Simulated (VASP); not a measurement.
# C: binding between layers

C, P6_3/mmc (no. 194), 4 atoms in the cell. VdW-DF-cx; PAW potentials C (PBE set).

## Input

INCAR:
```
SYSTEM = C
PREC     = Accurate       ! precision mode
ENCUT    = 520            ! plane-wave cutoff, eV
EDIFF    = 1E-6           ! SCF threshold, eV
ISMEAR   = 0              ! smearing method
SIGMA    = 0.02           ! smearing width, eV
LREAL    = .False.        ! projectors in reciprocal space
LASPH    = .True.         ! aspherical terms in the spheres
GGA_COMPAT= .False.      
ALGO     = Normal         ! electronic algorithm
NELM     = 150            ! most SCF steps
ISIF     = 2              ! what is computed and relaxed
LWAVE    = .False.        ! write WAVECAR
LCHARG   = .False.        ! write CHGCAR
GGA      = CX             ! functional
LUSE_VDW = .True.       
AGGAC    = 0.0          
KPAR     = 4             
```

KPOINTS.step1:
```
k-points
0
Gamma
  8 8 4
```

KPOINTS.step4:
```
k-points
0
Gamma
  8 8 3
```

KPOINTS.step10:
```
k-points
0
Gamma
  8 8 2
```

KPOINTS.step11:
```
k-points
0
Gamma
  8 8 1
```

POSCAR.step1:
```
C
1.0
    2.4610000000      0.0000000000      0.0000000000
   -1.2305000000      2.1312885187      0.0000000000
    0.0000000000      0.0000000000      5.8080000000
C
4
Direct
    0.0000000000      0.0000000000      0.2887396690
    0.0000000000      0.0000000000      0.7887396690
    0.3333333330      0.6666666670      0.2887396690
    0.6666666670      0.3333333330      0.7887396690
```

POSCAR.step2:
```
C
1.0
    2.4610000000      0.0000000000      0.0000000000
   -1.2305000000      2.1312885187      0.0000000000
    0.0000000000      0.0000000000      6.1080000000
C
4
Direct
    0.0000000000      0.0000000000      0.2745579570
    0.0000000000      0.0000000000      0.7745579570
    0.3333333330      0.6666666670      0.2745579570
    0.6666666670      0.3333333330      0.7745579570
```

POSCAR.step3:
```
C
1.0
    2.4610000000      0.0000000000      0.0000000000
   -1.2305000000      2.1312885187      0.0000000000
    0.0000000000      0.0000000000      6.4080000000
C
4
Direct
    0.0000000000      0.0000000000      0.2617041200
    0.0000000000      0.0000000000      0.7617041200
    0.3333333330      0.6666666670      0.2617041200
    0.6666666670      0.3333333330      0.7617041200
```

POSCAR.step4:
```
C
1.0
    2.4610000000      0.0000000000      0.0000000000
   -1.2305000000      2.1312885187      0.0000000000
    0.0000000000      0.0000000000      6.7080000000
C
4
Direct
    0.0000000000      0.0000000000      0.2500000000
    0.0000000000      0.0000000000      0.7500000000
    0.3333333330      0.6666666670      0.2500000000
    0.6666666670      0.3333333330      0.7500000000
```

POSCAR.step5:
```
C
1.0
    2.4610000000      0.0000000000      0.0000000000
   -1.2305000000      2.1312885187      0.0000000000
    0.0000000000      0.0000000000      7.0080000000
C
4
Direct
    0.0000000000      0.0000000000      0.2392979450
    0.0000000000      0.0000000000      0.7392979450
    0.3333333330      0.6666666670      0.2392979450
    0.6666666670      0.3333333330      0.7392979450
```

POSCAR.step6:
```
C
1.0
    2.4610000000      0.0000000000      0.0000000000
   -1.2305000000      2.1312885187      0.0000000000
    0.0000000000      0.0000000000      7.3080000000
C
4
Direct
    0.0000000000      0.0000000000      0.2294745480
    0.0000000000      0.0000000000      0.7294745480
    0.3333333330      0.6666666670      0.2294745480
    0.6666666670      0.3333333330      0.7294745480
```

POSCAR.step7:
```
C
1.0
    2.4610000000      0.0000000000      0.0000000000
   -1.2305000000      2.1312885187      0.0000000000
    0.0000000000      0.0000000000      7.7080000000
C
4
Direct
    0.0000000000      0.0000000000      0.2175661650
    0.0000000000      0.0000000000      0.7175661650
    0.3333333330      0.6666666670      0.2175661650
    0.6666666670      0.3333333330      0.7175661650
```

POSCAR.step8:
```
C
1.0
    2.4610000000      0.0000000000      0.0000000000
   -1.2305000000      2.1312885187      0.0000000000
    0.0000000000      0.0000000000      8.3080000000
C
4
Direct
    0.0000000000      0.0000000000      0.2018536350
    0.0000000000      0.0000000000      0.7018536350
    0.3333333330      0.6666666670      0.2018536350
    0.6666666670      0.3333333330      0.7018536350
```

POSCAR.step9:
```
C
1.0
    2.4610000000      0.0000000000      0.0000000000
   -1.2305000000      2.1312885187      0.0000000000
    0.0000000000      0.0000000000      9.1080000000
C
4
Direct
    0.0000000000      0.0000000000      0.1841238470
    0.0000000000      0.0000000000      0.6841238470
    0.3333333330      0.6666666670      0.1841238470
    0.6666666670      0.3333333330      0.6841238470
```

POSCAR.step10:
```
C
1.0
    2.4610000000      0.0000000000      0.0000000000
   -1.2305000000      2.1312885187      0.0000000000
    0.0000000000      0.0000000000     12.7080000000
C
4
Direct
    0.0000000000      0.0000000000      0.1319641170
    0.0000000000      0.0000000000      0.6319641170
    0.3333333330      0.6666666670      0.1319641170
    0.6666666670      0.3333333330      0.6319641170
```

POSCAR.step11:
```
C
1.0
    2.4610000000      0.0000000000      0.0000000000
   -1.2305000000      2.1312885187      0.0000000000
    0.0000000000      0.0000000000     22.7080000000
C
4
Direct
    0.0000000000      0.0000000000      0.0738506250
    0.0000000000      0.0000000000      0.5738506250
    0.3333333330      0.6666666670      0.0738506250
    0.6666666670      0.3333333330      0.5738506250
```

Commands (each step's output is kept before the next begins):
```
cat potpaw_PBE.64/C/POTCAR > POTCAR
cp KPOINTS.step1 KPOINTS
cp POSCAR.step1 POSCAR
mpirun -np 4 vasp_std > vasp.out
rm WAVECAR CHG
cp POSCAR.step2 POSCAR
mpirun -np 4 vasp_std > vasp.out
rm WAVECAR CHG
cp POSCAR.step3 POSCAR
mpirun -np 4 vasp_std > vasp.out
rm WAVECAR CHG
cp KPOINTS.step4 KPOINTS
cp POSCAR.step4 POSCAR
mpirun -np 4 vasp_std > vasp.out
rm WAVECAR CHG
cp POSCAR.step5 POSCAR
mpirun -np 4 vasp_std > vasp.out
rm WAVECAR CHG
cp POSCAR.step6 POSCAR
mpirun -np 4 vasp_std > vasp.out
rm WAVECAR CHG
cp POSCAR.step7 POSCAR
mpirun -np 4 vasp_std > vasp.out
rm WAVECAR CHG
cp POSCAR.step8 POSCAR
mpirun -np 4 vasp_std > vasp.out
rm WAVECAR CHG
cp POSCAR.step9 POSCAR
mpirun -np 4 vasp_std > vasp.out
rm WAVECAR CHG
cp KPOINTS.step10 KPOINTS
cp POSCAR.step10 POSCAR
mpirun -np 4 vasp_std > vasp.out
rm WAVECAR CHG
cp KPOINTS.step11 KPOINTS
cp POSCAR.step11 POSCAR
mpirun -np 4 vasp_std > vasp.out
```

## Result

- Binding energy, rigid layers (meV/Å²): 25
- Best gap between layers (Å): 3.3

Rigid layers pulled apart:

| Gap (Å) | Energy (meV/Å² a gap) |
|---|---|
| 2.90 | -16.82 |
| 3.05 | -22.90 |
| 3.20 | -25.02 |
| 3.35 | -24.88 |
| 3.50 | -23.59 |
| 3.65 | -21.80 |
| 3.85 | -19.30 |
| 4.15 | -15.91 |
| 4.55 | -11.95 |
| 6.35 | -2.27 |
| 11.35 | 0.00 |

VASP 6.6.1 took 446 s on 4 cores (Intel Xeon Platinum 8259CL @ 2.50GHz (Skylake/Cascade Lake)), a shared host.
